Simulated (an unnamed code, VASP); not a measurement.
# In2O: VASP beside the unnamed code, part 3 of 3

One calculation is typed for both programs; each brings its own data sets. How far apart do they land? The cell is generated by rule, not measured, and may not be a known phase. The cell is taken from a series of runs on this material, whose earlier steps may have relaxed, scaled, displaced or heated it; both programs get it as it stands.

VASP 6.6.1 and the unnamed code.

So far: Set-up; the unnamed code: zone-centre phonons, PBEsol; VASP: zone-centre phonons, PBEsol.

### 3. VASP: zone-centre phonons, PBEsol (continued)

Level of this step: PBEsol; plane waves and PAW (O, In_d); invented cell (VASP).

Numbers of over 12 decimals in the logs are rounded to 6 here.

OUTCAR, selected parts (step 3):

```text
ion  position               nearest neighbor table
   1  0.750  0.000  0.780-   3 2.17   3 2.17   6 2.31   5 2.31
   2  0.250  0.000  0.220-   4 2.17   4 2.17   6 2.31   5 2.31
   3  0.750  0.500  0.091-   1 2.17   1 2.17   6 3.14   5 3.14   5 3.14   6 3.14   6 3.73   5 3.73
                             5 3.73   6 3.73   4 3.89   4 3.89
   4  0.250  0.500  0.909-   2 2.17   2 2.17   6 3.14   5 3.14   5 3.14   6 3.14   6 3.73   6 3.73
                             5 3.73   5 3.73   3 3.89   3 3.89
   5  0.500  0.000  0.500-   1 2.31   2 2.31   3 3.14   4 3.14   3 3.14   4 3.14   3 3.73   3 3.73
                             4 3.73   4 3.73   6 3.79   6 3.79
   6  0.000  0.000  0.500-   1 2.31   2 2.31   3 3.14   4 3.14   3 3.14   4 3.14   3 3.73   3 3.73
                             4 3.73   4 3.73   5 3.79   5 3.79

  LATTYP: Found a simple orthorhombic cell.
 ALAT       =     3.2007792203
 B/A-ratio  =     1.4731323167
 C/A-ratio  =     2.3688294192

 Subroutine GETGRP returns: Found  8 space group operations
 (whereof  4 operations were pure point group operations)

The static configuration has the point symmetry C_2h.
 The point group associated with its full space group is D_2h.

 Found    140 irreducible k-points:

   k-points           NKPTS =    140   k-points in BZ     NKDIM =    140   number of bands    NBANDS=     39

   dimension x,y,z NGX =    64 NGY =   28 NGZ =   40
   dimension x,y,z NGXF=   128 NGYF=   56 NGZF=   80

   ENCUT  =  600.0 eV  44.10 Ry    6.64 a.u.  15.14  6.39  9.42*2*pi/ulx,y,z

   NELECT =      64.0000    total number of electrons

 k-points in reciprocal lattice and weights: Automatic mesh
   0.00000000  0.00000000  0.00000000       0.002
   0.16666667  0.00000000  0.00000000       0.003
   0.33333333  0.00000000  0.00000000       0.003
   0.50000000  0.00000000  0.00000000       0.002
   0.00000000  0.08333333  0.00000000       0.003
   0.16666667  0.08333333  0.00000000       0.007
   0.33333333  0.08333333  0.00000000       0.007
   0.50000000  0.08333333  0.00000000       0.003
   0.00000000  0.16666667  0.00000000       0.003
[...]
-----------------------------------------------------------------------------------
    total drift:                                0.000000      0.000000     -0.000000

 Eigenvectors and eigenvalues of the dynamical matrix
 ----------------------------------------------------

   1 f  =   11.073194 THz    69.574931 2PiTHz  369.362002 cm-1    45.795031 meV
             X         Y         Z           dx          dy          dz
      5.686575  0.000000  3.679237    -0.000000    0.000000   -0.673777
      1.895525  0.000000  1.035935    -0.000000   -0.000000    0.673777
      5.686575  1.600390  0.427586    -0.000000   -0.000000    0.214533
      1.895525  1.600390  4.287585    -0.000000    0.000000   -0.214533
      3.791050  0.000000  2.357586     0.000000   -0.000000    0.000000
      0.000000  0.000000  2.357586     0.000000   -0.000000    0.000000

   2 f  =   10.673906 THz    67.066129 2PiTHz  356.043176 cm-1    44.143708 meV
             X         Y         Z           dx          dy          dz
      5.686575  0.000000  3.679237    -0.000000    0.000000    0.665386
      1.895525  0.000000  1.035935     0.000000    0.000000    0.665386
      5.686575  1.600390  0.427586     0.000000   -0.000000   -0.234430
      1.895525  1.600390  4.287585     0.000000   -0.000000   -0.234430
      3.791050  0.000000  2.357586    -0.045805   -0.000000   -0.014364
      0.000000  0.000000  2.357586     0.045805    0.000000   -0.014364

   3 f  =   10.269125 THz    64.522814 2PiTHz  342.541135 cm-1    42.469669 meV
             X         Y         Z           dx          dy          dz
      5.686575  0.000000  3.679237    -0.000000   -0.668188   -0.000000
      1.895525  0.000000  1.035935     0.000000    0.668188    0.000000
      5.686575  1.600390  0.427586     0.000000    0.231356    0.000000
      1.895525  1.600390  4.287585     0.000000   -0.231356   -0.000000
      3.791050  0.000000  2.357586     0.000000    0.000000    0.000000
      0.000000  0.000000  2.357586    -0.000000    0.000000   -0.000000

   4 f  =    9.872375 THz    62.029963 2PiTHz  329.306993 cm-1    40.828845 meV
             X         Y         Z           dx          dy          dz
      5.686575  0.000000  3.679237    -0.000000   -0.657532    0.000000
      1.895525  0.000000  1.035935     0.000000   -0.657532   -0.000000
      5.686575  1.600390  0.427586    -0.000000    0.259691   -0.000000
      1.895525  1.600390  4.287585    -0.000000    0.259691    0.000000
      3.791050  0.000000  2.357586     0.000000   -0.014569    0.000000
      0.000000  0.000000  2.357586    -0.000000   -0.014569    0.000000

   5 f  =    7.338001 THz    46.106023 2PiTHz  244.769382 cm-1    30.347522 meV
             X         Y         Z           dx          dy          dz
      5.686575  0.000000  3.679237     0.706740   -0.000000   -0.000000
      1.895525  0.000000  1.035935    -0.706740    0.000000    0.000000
      5.686575  1.600390  0.427586    -0.022765   -0.000000   -0.000000
      1.895525  1.600390  4.287585     0.022765    0.000000    0.000000
      3.791050  0.000000  2.357586     0.000000   -0.000000   -0.000000
      0.000000  0.000000  2.357586     0.000000   -0.000000    0.000000

   6 f  =    6.799163 THz    42.720398 2PiTHz  226.795650 cm-1    28.119064 meV
             X         Y         Z           dx          dy          dz
      5.686575  0.000000  3.679237     0.653300    0.000000    0.000000
      1.895525  0.000000  1.035935     0.653300    0.000000    0.000000
      5.686575  1.600390  0.427586    -0.013469   -0.000000   -0.000000
      1.895525  1.600390  4.287585    -0.013469   -0.000000   -0.000000
      3.791050  0.000000  2.357586    -0.231081   -0.000000   -0.140071
      0.000000  0.000000  2.357586    -0.231081   -0.000000    0.140071

   7 f  =    5.005768 THz    31.452169 2PiTHz  166.974454 cm-1    20.702184 meV
             X         Y         Z           dx          dy          dz
      5.686575  0.000000  3.679237     0.000000    0.000000    0.085566
      1.895525  0.000000  1.035935     0.000000    0.000000    0.085566
      5.686575  1.600390  0.427586    -0.000000    0.000000    0.357055
      1.895525  1.600390  4.287585    -0.000000   -0.000000    0.357055
      3.791050  0.000000  2.357586    -0.462441   -0.000000   -0.389022
      0.000000  0.000000  2.357586     0.462441   -0.000000   -0.389022

   8 f  =    3.788720 THz    23.805230 2PiTHz  126.378098 cm-1    15.668880 meV
             X         Y         Z           dx          dy          dz
      5.686575  0.000000  3.679237     0.000000    0.000000    0.131483
      1.895525  0.000000  1.035935     0.000000    0.000000    0.131483
      5.686575  1.600390  0.427586    -0.000000    0.000000    0.289805
      1.895525  1.600390  4.287585    -0.000000    0.000000    0.289805
      3.791050  0.000000  2.357586     0.532963    0.000000   -0.338637
      0.000000  0.000000  2.357586    -0.532963   -0.000000   -0.338637

   9 f  =    3.498209 THz    21.979898 2PiTHz  116.687703 cm-1    14.467425 meV
             X         Y         Z           dx          dy          dz
      5.686575  0.000000  3.679237    -0.043139   -0.000000    0.000000
      1.895525  0.000000  1.035935    -0.043139   -0.000000    0.000000
      5.686575  1.600390  0.427586     0.413619    0.000000    0.000000
      1.895525  1.600390  4.287585     0.413619    0.000000    0.000000
      3.791050  0.000000  2.357586    -0.396108    0.000000    0.412500
      0.000000  0.000000  2.357586    -0.396108   -0.000000   -0.412500

  10 f  =    3.018171 THz    18.963726 2PiTHz  100.675341 cm-1    12.482146 meV
             X         Y         Z           dx          dy          dz
      5.686575  0.000000  3.679237     0.000000   -0.000000   -0.214533
      1.895525  0.000000  1.035935     0.000000    0.000000    0.214533
      5.686575  1.600390  0.427586     0.000000   -0.000000   -0.673777
      1.895525  1.600390  4.287585    -0.000000    0.000000    0.673777
      3.791050  0.000000  2.357586    -0.000000   -0.000000    0.000000
      0.000000  0.000000  2.357586     0.000000    0.000000    0.000000

  11 f  =    2.548195 THz    16.010783 2PiTHz   84.998645 cm-1    10.538484 meV
             X         Y         Z           dx          dy          dz
      5.686575  0.000000  3.679237     0.022765    0.000000    0.000000
      1.895525  0.000000  1.035935    -0.022765    0.000000   -0.000000
      5.686575  1.600390  0.427586     0.706740    0.000000    0.000000
      1.895525  1.600390  4.287585    -0.706740    0.000000   -0.000000
      3.791050  0.000000  2.357586    -0.000000   -0.000000   -0.000000
      0.000000  0.000000  2.357586     0.000000   -0.000000    0.000000

  12 f  =    2.015985 THz    12.666807 2PiTHz   67.246022 cm-1     8.337440 meV
             X         Y         Z           dx          dy          dz
      5.686575  0.000000  3.679237     0.195420   -0.000000    0.000000
      1.895525  0.000000  1.035935     0.195420   -0.000000    0.000000
      5.686575  1.600390  0.427586    -0.311898   -0.000000    0.000000
      1.895525  1.600390  4.287585    -0.311898   -0.000000    0.000000
      3.791050  0.000000  2.357586     0.233052    0.000000    0.556972
      0.000000  0.000000  2.357586     0.233052    0.000000   -0.556972

  13 f  =    1.510140 THz     9.488486 2PiTHz   50.372832 cm-1     6.245432 meV
             X         Y         Z           dx          dy          dz
      5.686575  0.000000  3.679237     0.000000    0.231356   -0.000000
      1.895525  0.000000  1.035935    -0.000000   -0.231356    0.000000
      5.686575  1.600390  0.427586     0.000000    0.668188   -0.000000
      1.895525  1.600390  4.287585    -0.000000   -0.668188    0.000000
      3.791050  0.000000  2.357586    -0.000000    0.000000    0.000000
      0.000000  0.000000  2.357586    -0.000000    0.000000   -0.000000
    [... 43 further lines ...]
      3.791050  0.000000  2.357586    -0.000000   -0.494383    0.000000
      0.000000  0.000000  2.357586    -0.000000   -0.494383    0.000000

 ELASTIC MODULI CONTR FROM IONIC RELAXATION (kBar)
 Direction    XX          YY          ZZ          XY          YZ          ZX
 --------------------------------------------------------------------------------
 XX         -66.2968     24.0776    -55.5449      0.0000     -0.0000      0.0000
 YY          24.0776   -291.7661   -274.7498      0.0000      0.0000      0.0000
 ZZ         -55.5449   -274.7498   -353.8607      0.0000      0.0000      0.0000
 XY           0.0000      0.0000      0.0000      0.0000      0.0000      0.0000
 YZ          -0.0000      0.0000      0.0000      0.0000   -160.2685      0.0000
 ZX           0.0000      0.0000      0.0000      0.0000      0.0000   -176.0046
 --------------------------------------------------------------------------------
```

### 4. Side by side

Known differences besides the potentials themselves: the cutoff is 420 eV in the unnamed code and 600 eV in VASP; the unnamed code makes its cores anew for this functional, VASP keeps those of its PBE data sets. Total energies have different zeros and are not compared.

Both answers:

```tsv
quantity	unnamed code	VASP	difference
optical mode 1 (cm⁻¹)	13.8	9.0	+4.8
optical mode 2 (cm⁻¹)	33.6	32.2	+1.4
optical mode 3 (cm⁻¹)	51.0	50.4	+1.25 %
optical mode 4 (cm⁻¹)	67.2	67.2	-0.05 %
optical mode 5 (cm⁻¹)	84.1	85.0	-1.01 %
optical mode 6 (cm⁻¹)	100.2	100.7	-0.48 %
optical mode 7 (cm⁻¹)	116.5	116.7	-0.20 %
optical mode 8 (cm⁻¹)	125.8	126.4	-0.47 %
optical mode 9 (cm⁻¹)	164.9	167.0	-1.25 %
optical mode 10 (cm⁻¹)	221.8	226.8	-2.21 %
optical mode 11 (cm⁻¹)	241.9	244.8	-1.17 %
optical mode 12 (cm⁻¹)	325.4	329.3	-1.20 %
optical mode 13 (cm⁻¹)	338.8	342.5	-1.10 %
optical mode 14 (cm⁻¹)	351.4	356.0	-1.29 %
optical mode 15 (cm⁻¹)	365.6	369.4	-1.01 %
```

Modes are paired by rising frequency, not by their patterns, so a pair may set unlike modes beside each other; they are those without the splitting of longitudinal modes.

### 5. What came out

```json
{
 "r.m.s. difference of the optical zone-centre modes, each program's sorted by frequency (zone-centre phonons, PBEsol)": "2.9 cm⁻¹",
 "difference in optical mode 10 (zone-centre phonons, PBEsol)": "-2.2 %"
}
```

In words: The r.m.s. difference of the optical zone-centre modes, each program's sorted by frequency is 2.9 cm⁻¹ (zone-centre phonons, PBEsol). Among the rows given in per cent, the largest difference of the zone-centre phonons, PBEsol pair is in optical mode 10, -2.2 %. How closely two codes agree says nothing of how well the functional describes the real material.

Measured cost of the runs behind these results (DFPT phonons, PBEsol, In2O, 6 atoms, k-mesh 6×12×8), on shared hosts:

| program | cutoff | hardware | wall time |
| --- | --- | --- | --- |
| VASP | 600 eV | 2 MPI ranks of Intel Xeon 6975P-C (Granite Rapids) | not given |
| unnamed code | 420 eV | 8 threads of Intel Xeon Platinum 8488C (Sapphire Rapids) | 79 s |

[Lines on the potential files, build, host, timing and source positions are cut from VASP's logs without a mark.]

[Logs are printed without paths, hosts, clocks, repeated set-up lines and the standing remarks that a program may print on its own settings, such as how far it seeks lower states.]

[Hosts, paths, dates, database ids (printed as entryN), source tags and the programs' standing remarks are cut or masked in the printed files.]

[VASP runs that did not converge can be left out without a line of their own.]
